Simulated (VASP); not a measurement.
Calculation: PBE GGA, VASP's PBE PAW potentials (set 64) (plane waves; VASP 6.6.1).

VASP input:

**KPOINTS**
```
Automatic mesh
0
Monkhorst-Pack
9 9 9
0 0 0
```

INCAR:
```
SYSTEM = MoSi2
PREC = Accurate; ENCUT = 400; LREAL = .FALSE.
LASPH = .TRUE.
EDIFF = 1E-6; NELM = 100; ALGO = Normal
LMAXMIX = 4
ISMEAR = 1; SIGMA = 0.1
GGA = PE
ISIF = 2
LWAVE = .FALSE.; LCHARG = .FALSE.
```

File POSCAR:
```
MoSi2
1
   -1.6420560000     1.6341610000     3.9842860000
    1.6420560000    -1.6341610000     3.9842860000
    1.6420560000     1.6341610000    -3.9842860000
Si Mo
2 1
Direct
  0.6650000000   0.6650000000   0.0000000000
  0.3350000000   0.3350000000   0.0000000000
 -0.0000000000   0.0089420000   0.0089420000
```

POTCAR, in this order: Si Mo_sv (PBE.64 set). Program: vasp_std.

Gaps are read on the run's mesh, which can miss a band edge.

Q: Estimate the energy per atom (σ→0), pressure, largest force, band gap (on the k-mesh).

A: 
```yaml
energy per atom (σ→0): -746.1 kJ/mol of atoms
band gap (on the k-mesh): none (metal, semimetal or under 0.01 eV)
pressure: -91.4 kbar
largest_force: 0.214 eV/Å
```

### OSZICAR
```
...
DAV:   7    -0.232325534727E+02    0.16335E+00   -0.14056E+00  4216   0.738E+00    0.382E+00
DAV:   8    -0.231983664848E+02    0.34187E-01   -0.12025E-01  4492   0.284E+00    0.433E-01
DAV:   9    -0.231977156487E+02    0.65084E-03   -0.23984E-03  4702   0.422E-01    0.256E-01
DAV:  10    -0.231976806895E+02    0.34959E-04   -0.80113E-04  4485   0.262E-01    0.535E-02
DAV:  11    -0.231976632187E+02    0.17471E-04   -0.27678E-04  4345   0.130E-01    0.391E-02
DAV:  12    -0.231976588631E+02    0.43556E-05   -0.21464E-05  4401   0.328E-02    0.111E-02
DAV:  13    -0.231976584089E+02    0.45423E-06   -0.14696E-06  2577   0.735E-03
   1 F= -.23197658E+02 E0= -.23197706E+02  d E =0.143593E-03
```

The compound is MoSi2 in a distorted form of the tetragonal MoSi2 type structure: the cell is slightly orthorhombic and the Mo atom is moved off its symmetric site, which lowers the space group to Imm2 and gives rise to the force on Mo, the largest one. The Si atoms also feel forces along the long axis, since their height isn't relaxed in this cell. Neither cell nor atoms were relaxed, and the negative pressure shows that the cell is stretched. The k-mesh is coarse (spacing up to 0.30 per Å, 2π included), so the numbers may not be converged in it. The run is one of a series of settings (KPOINTS 9×9×9 Monkhorst-Pack mesh against the base run), some of them coarse on purpose.
